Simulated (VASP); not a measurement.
# ZrBi (Pm-3m) in VASP: vibrations by perturbation theory with PBEsol

Aim: the vibrations by perturbation theory of ZrBi with PBEsol.

All numbers are computed with VASP 6.6.1; they aren't measurements. Logs are shortened: lines on timing, memory, paths and dates and some standing lists are left out, and cuts for length are marked.

### Step 1. The cell of the first run

The structure is cubic, space group Pm-3m (No. 221). Conventional cell: a = 3.605 Å, b = 3.605 Å, c = 3.605 Å, α = 90.00°, β = 90.00°, γ = 90.00°. Within 4.1 Å of Zr (site symmetry m-3m) lie 8 Bi at 3.12 Å and 6 Zr at 3.60 Å. Bi (site symmetry m-3m) has 8 Zr at 3.12 Å and 6 Bi at 3.60 Å within 4.1 Å.

### Step 2. Vibrations by perturbation theory, PBEsol

File INCAR:

```
SYSTEM = ZrBi
PREC = Accurate ; ENCUT = 520
EDIFF = 1E-8 ; ISMEAR = 0
SIGMA = 0.15 ; LREAL = .FALSE.
LASPH = .TRUE. ; NELM = 60
ALGO = Normal ; ISIF = 2
LWAVE = .FALSE. ; LCHARG = .FALSE.
GGA = PS ; IBRION = 8
NSW = 1
```

File KPOINTS:

```
Automatic mesh
0
G
  10 10 10
  0 0 0
```

File POSCAR:

```
ZrBi
1.0
    3.6046714245      0.0000000000      0.0000000000
    0.0000000000      3.6046714245      0.0000000000
    0.0000000000      0.0000000000      3.6046714245
Zr Bi
1 1
Direct
    0.0000000000      0.0000000000      0.0000000000
    0.5000000000      0.5000000000      0.5000000000
```

Potentials or basis: VASP PAW PBE potentials, release 64 (Zr_sv, Bi_d).

The run is started by

```sh
cat potpaw_PBE.64/Zr_sv/POTCAR potpaw_PBE.64/Bi_d/POTCAR > POTCAR
mpirun -np 1 vasp_std > vasp.out
```

OUTCAR:

```text
SYSTEM = ZrBi
   PREC = Accurate
   ENCUT = 520
   EDIFF = 1E-8
   ISMEAR = 0
   LREAL = .FALSE.
   LASPH = .TRUE.
   NELM = 60
   ISIF = 2
   GGA = PS
   IBRION = 8
   NSW = 1

 ion  position               nearest neighbor table
   1  0.000  0.000  0.000-   2 3.12   2 3.12   2 3.12   2 3.12   2 3.12   2 3.12   2 3.12   2 3.12

   2  0.500  0.500  0.500-   1 3.12   1 3.12   1 3.12   1 3.12   1 3.12   1 3.12   1 3.12   1 3.12

  LATTYP: Found a simple cubic cell.
 ALAT       =     3.6046714245

  Lattice vectors:

 A1 = (   3.6046714245,   0.0000000000,   0.0000000000)
 A2 = (   0.0000000000,   3.6046714245,   0.0000000000)
 A3 = (   0.0000000000,   0.0000000000,   3.6046714245)

Analysis of symmetry for initial positions (statically):
=====================================================================
 Subroutine PRICEL returns:
 Original cell was already a primitive cell.

 Routine SETGRP: Setting up the symmetry group for a
 simple cubic supercell.

 Subroutine GETGRP returns: Found 48 space group operations
 (whereof 48 operations were pure point group operations)
 out of a pool of 48 trial point group operations.

The static configuration has the point symmetry O_h .

Analysis of symmetry for dynamics (positions and initial velocities):
=====================================================================
 Subroutine PRICEL returns:
 Original cell was already a primitive cell.

 Routine SETGRP: Setting up the symmetry group for a
 simple cubic supercell.

 Subroutine GETGRP returns: Found 48 space group operations
 (whereof 48 operations were pure point group operations)
 out of a pool of 48 trial point group operations.

The dynamic configuration has the point symmetry O_h .

 Subroutine INISYM returns: Found 48 space group operations
 (whereof 48 operations are pure point group operations),
 and found     1 'primitive' translations

----------------------------------------------------------------------------------------

                                     Primitive cell

  volume of cell :      46.8379

  direct lattice vectors                    reciprocal lattice vectors
     3.604671425  0.000000000  0.000000000     0.277417795  0.000000000  0.000000000
     0.000000000  3.604671425  0.000000000     0.000000000  0.277417795  0.000000000
     0.000000000  0.000000000  3.604671425     0.000000000  0.000000000  0.277417795

  length of vectors
     3.604671425  3.604671425  3.604671425     0.277417795  0.277417795  0.277417795

  position of ions in fractional coordinates (direct lattice)
     0.000000000  0.000000000  0.000000000
     0.500000000  0.500000000  0.500000000

  ion indices of the primitive-cell ions
   primitive index   ion index
                 1           1
                 2           2

----------------------------------------------------------------------------------------

 KPOINTS: Automatic mesh

Automatic generation of k-mesh.
 Grid dimensions read from file:
 generate k-points for:   10   10   10

 Generating k-lattice:

  Cartesian coordinates                     Fractional coordinates (reciprocal lattice)
     0.027741780  0.000000000  0.000000000     0.100000000  0.000000000  0.000000000
     0.000000000  0.027741780  0.000000000     0.000000000  0.100000000  0.000000000
     0.000000000  0.000000000  0.027741780     0.000000000  0.000000000  0.100000000

[... 72 lines left out ...]
   EFERMI_NEDOS =   21; number of points for ismear=-14 and -15
   IALGO  =     38    algorithm
   IMIX   =      4    mixing-type and parameters
     AMIX     =   0.40;   BMIX     =  1.00
     AMIX_MAG =   1.60;   BMIX_MAG =  1.00
  volume/ion in A,a.u.               =      23.42       158.04
  Fermi-wavevector in a.u.,A,eV,Ry     =   1.362481  2.574715 25.257230  1.856354
  Thomas-Fermi vector in A             =   2.488967
   LORBIT       =      0    0 simple, 1 ext, 2 COOP (PROOUT), +10 PAW based schemes
   GGA     = PS    functional components
   LHFCALC =     F    Hartree Fock is set to
   AEXX    =    0.0000 exact exchange contribution
   IVDW    =     0    specifies the selected vdW correction
   LEPSILON=     F    determine dielectric tensor
   LRPA    =     F    only Hartree local field effects (RPA)
 non-spin polarized calculation
 Gauss-broadening in eV      SIGMA  =   0.15
  energy-cutoff  :      520.00
  volume of cell :       46.84
 maximum number of plane-waves:      1328
 NGX is ok and might be reduce to    28
   NGX = 13   NGY = 13   NGZ = 13

--------------------------------------- Ionic step        1  -------------------------------------------

 number of electron      26.9999990 magnetization

 Free energy of the ion-electron system (eV)
  ---------------------------------------------------
  ext. energy  EPLUGINS =         0.00000000
  ---------------------------------------------------
  free energy    TOTEN  =       -14.04682324 eV

  energy without entropy =      -14.02282189  energy(sigma->0) =      -14.03482256

 E-fermi :   9.9892     XC(G=0): -11.5175

 val. band max:        9.9860523870   @ k =   0.4000   0.2000   0.2000
 cond. band min:      10.0129504969   @ k =   0.4000   0.4000   0.2000
 fundamental gap:      0.0268981099
 Fermi energy:         9.9891767403

 k-point     1 :       0.0000    0.0000    0.0000
  band No.  band energies     occupation
      1     -38.9026      2.00000
      2     -16.9047      2.00000
      3     -16.9047      2.00000
      4     -16.9047      2.00000
      5     -12.3402      2.00000
      6     -12.3402      2.00000
[... 457 lines left out ...]
      4     -16.9164      2.00000
      5     -12.3179      2.00000
      6     -12.2632      2.00000
[... 9 lines left out ...]
     16      12.1777      0.00000
     17      13.7128      0.00000

 [... further k-points ...]
[... 5 lines left out ...]
  --------------------------------------------------------------------------------------
  -------------------------------------------------------------------------------------
  Total        0.0120025      0.0120025      0.0120025     -0.0000000      0.0000000      0.0000000
  in kB        0.4105684      0.4105684      0.4105684     -0.0000000      0.0000000      0.0000000
  external PRESSURE =       0.4105684 kB  Pullay stress =       0.0000000 kB

 VOLUME and BASIS-vectors are now :
 -----------------------------------------------------------------------------
  energy-cutoff  :      520.00
  volume of cell :       46.84
      direct lattice vectors                 reciprocal lattice vectors
     3.604671425  0.000000000  0.000000000     0.277417795  0.000000000  0.000000000
     0.000000000  3.604671425  0.000000000     0.000000000  0.277417795  0.000000000
     0.000000000  0.000000000  3.604671425     0.000000000  0.000000000  0.277417795

 POSITION                                       TOTAL-FORCE (eV/Angst)
 -----------------------------------------------------------------------------------
      0.00000      0.00000      0.00000         0.000000      0.000000      0.000000
      1.80234      1.80234      1.80234         0.000000      0.000000      0.000000
 -----------------------------------------------------------------------------------
    total drift:                                0.000000      0.000000      0.000000

  FREE ENERGIE OF THE ION-ELECTRON SYSTEM (eV)
  ---------------------------------------------------
  free  energy   TOTEN  =       -14.0468232408 eV

  energy  without entropy=      -14.0228218863  energy(sigma->0) =      -14.03482256

[... ionic steps 2 to 3 ...]

--------------------------------------- Ionic step        4  -------------------------------------------

------------------------ aborting loop because EDIFF is reached ----------------------------------------

[... ionic steps 5 to 6 ...]

--------------------------------------- Ionic step        7  -------------------------------------------

 Free energy of the ion-electron system (eV)
  ---------------------------------------------------
  ---------------------------------------------------
  free energy    TOTEN  =        -0.33151529 eV

  energy without entropy =       -0.33151529

------------------------ aborting loop because EDIFF is reached ----------------------------------------

 INTERNAL STRAIN TENSOR  FOR ION    2  DIRECTION 1   (eV/Angst):
 -----------------------------------------------------------------------------
     0.00089 -0.00000  0.00000
    -0.00000 -0.00085  0.00000
     0.00000  0.00000 -0.00085

 INTERNAL STRAIN TENSOR FOR ION    2 for displacements in x,y,z  (eV/Angst):
          X           Y           Z          XY          YZ          ZX
  --------------------------------------------------------------------------------
  x     0.00000     0.00000     0.00000     0.00000     0.00000     0.00000
  y     0.00000     0.00000     0.00000     0.00000     0.00000     0.00000
  z     0.00000     0.00000     0.00000     0.00000     0.00000     0.00000

 SECOND DERIVATIVES (NOT SYMMETRIZED)
 ------------------------------------
               1X          1Y          1Z          2X          2Y          2Z
  1X    -5.075545    0.000000    0.000000    5.075545   -0.000000   -0.000000
  1Y     0.000000   -5.075545    0.000000   -0.000000    5.075545   -0.000000
  1Z    -0.000000   -0.000000   -5.075545    0.000000    0.000000    5.075545
  2X     5.024185   -0.000000    0.000000   -5.024185    0.000000    0.000000
  2Y    -0.000000    5.024185   -0.000000    0.000000   -5.024185    0.000000
  2Z     0.000000    0.000000    5.024185   -0.000000   -0.000000   -5.024185

 Eigenvectors and eigenvalues of the dynamical matrix
 ----------------------------------------------------

   1 f  =    4.412918 THz    27.727180 2PiTHz  147.199094 cm-1    18.250353 meV
             X         Y         Z           dx          dy          dz
      0.000000  0.000000  0.000000     0.835626   -0.000000   -0.000000
      1.802336  1.802336  1.802336    -0.549298    0.000000    0.000000
[... 21 lines left out ...]
   6 f/i=    0.010301 THz     0.064721 2PiTHz    0.343596 cm-1     0.042600 meV
             X         Y         Z           dx          dy          dz
      0.000000  0.000000  0.000000    -0.000000   -0.000000   -0.549298
      1.802336  1.802336  1.802336     0.000000    0.000000   -0.835626

--------------------------------------------------------------------------------------------------------

 ELASTIC MODULI CONTR FROM IONIC RELAXATION (kBar)
 Direction    XX          YY          ZZ          XY          YZ          ZX
 --------------------------------------------------------------------------------
 XX           0.0000      0.0000      0.0000      0.0000      0.0000      0.0000
 YY           0.0000      0.0000      0.0000      0.0000      0.0000      0.0000
 ZZ           0.0000      0.0000      0.0000      0.0000      0.0000      0.0000
 XY           0.0000      0.0000      0.0000      0.0000      0.0000      0.0000
 YZ           0.0000      0.0000      0.0000      0.0000      0.0000      0.0000
 ZX           0.0000      0.0000      0.0000      0.0000      0.0000      0.0000
 --------------------------------------------------------------------------------
```

It took 7.4 min on 1 thread of Intel Xeon 6455B, shared host; peak memory 0.37 GiB.

Results:

```
Highest phonon frequency at Γ : 147 cm⁻¹
```

Phonon frequencies in cm⁻¹ (negative: imaginary):
```tsv
q point	frequencies
(0.000, 0.000, 0.000)	0 0 0 147 147 147
```

Caveat: the PAW data sets were made with another functional, which shifts forces and pressure a little; spin-orbit coupling is left out, which moves the levels of the heavy elements.
